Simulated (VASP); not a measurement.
A convergence study with VASP on HfO₂ (fluorite): a few settings are varied, all else stays as given below, so the limit is that of these other settings. The cell's lengths are 1 % over those of the tabulated start and one atom is moved, so it is off equilibrium.

```xyz
3
Lattice="0.0000 2.5654 2.5654 2.5654 0.0000 2.5654 2.5654 2.5654 0.0000" Properties=species:S:1:pos:R:3 pbc="T T T"
Hf     0.0000     0.0000     0.0000
O      1.2827     1.2827     1.2827
O      3.9087     3.8481     3.8481
```

All values below come from PBE GGA, VASP's PBE PAW potentials (set 64) (plane waves; VASP). The last row used: 900 eV cut-off, 6×6×6 Γ-centred mesh, Gaussian smearing of 0.050 eV, potentials Hf_pv O_h.

Unless said otherwise, spin-orbit coupling is left out, though it shifts the bands of the heavy elements here. Gaps are read on the run's mesh, which can miss a band edge. Energies of different potentials or hybrids have different zeros.

```tsv
setting	E (eV/atom)	pressure (GPa)	largest force (eV/Å)	gap on the mesh (eV)	plane waves
ENCUT = 300, POTCAR Hf_pv O	-10.1797	-52.22	0.610	3.792	411
ENCUT = 400, POTCAR Hf_pv O	-10.0808	-13.57	0.576	3.708	636
ENCUT = 520, POTCAR Hf_pv O	-10.0676	-7.78	0.581	3.696	941
ENCUT = 700, POTCAR Hf_pv O	-10.0718	-8.04	0.581	3.700	1435
ENCUT = 900, POTCAR Hf_pv O	-10.0728	-7.66	0.581	3.700	2090
ENCUT = 300, POTCAR Hf O	-10.2011	-53.50	0.619	3.735	411
ENCUT = 400, POTCAR Hf O	-10.1030	-15.07	0.590	3.650	636
ENCUT = 520, POTCAR Hf O	-10.0893	-9.35	0.594	3.640	941
ENCUT = 700, POTCAR Hf O	-10.0931	-9.63	0.593	3.643	1435
ENCUT = 900, POTCAR Hf O	-10.0940	-9.25	0.593	3.643	2090
ENCUT = 300, POTCAR Hf_sv O	-11.0991	-51.21	0.607	3.795	411
ENCUT = 400, POTCAR Hf_sv O	-11.0049	-12.92	0.585	3.716	636
ENCUT = 700, POTCAR Hf_sv O	-10.9971	-7.10	0.591	3.709	1435
ENCUT = 900, POTCAR Hf_sv O	-10.9981	-6.72	0.590	3.709	2090
ENCUT = 300, POTCAR Hf_pv O_s	-10.0674	-9.42	0.589	3.707	411
ENCUT = 400, POTCAR Hf_pv O_s	-10.0653	-7.86	0.585	3.703	636
ENCUT = 520, POTCAR Hf_pv O_s	-10.0691	-7.79	0.585	3.705	941
ENCUT = 700, POTCAR Hf_pv O_s	-10.0697	-7.57	0.585	3.705	1435
ENCUT = 900, POTCAR Hf_pv O_s	-10.0699	-7.55	0.585	3.705	2090
ENCUT = 300, POTCAR Hf_pv O_h	-9.1161	-244.82	0.791	3.331	411
ENCUT = 400, POTCAR Hf_pv O_h	?	?	?	?	636
ENCUT = 520, POTCAR Hf_pv O_h	-9.9161	-74.14	0.590	3.697	941
ENCUT = 700, POTCAR Hf_pv O_h	?	?	?	3.703	1435
ENCUT = 900, POTCAR Hf_pv O_h	-10.0733	-8.33	0.580	3.700	2090
```

**Question.** Complete the blanks.

**Answer.** 
- ENCUT = 400, POTCAR Hf_pv O_h, E (eV/atom): -9.4331
- ENCUT = 400, POTCAR Hf_pv O_h, pressure (GPa): -161.13
- ENCUT = 400, POTCAR Hf_pv O_h, largest force (eV/Å): 0.523
- ENCUT = 400, POTCAR Hf_pv O_h, gap on the mesh (eV): 3.610
- ENCUT = 700, POTCAR Hf_pv O_h, E (eV/atom): -10.0613
- ENCUT = 700, POTCAR Hf_pv O_h, pressure (GPa): -19.87
- ENCUT = 700, POTCAR Hf_pv O_h, largest force (eV/Å): 0.598

Left out are rungs that failed or repeat a setting and relaxations that didn't move; long series are thinned to 24 rows.

The compound is HfO2 in the fluorite structure, the high-temperature cubic form, which is unstable at 0 K; the monoclinic form is the stable one. The cell was not relaxed at this level, it is distorted from the ideal structure.
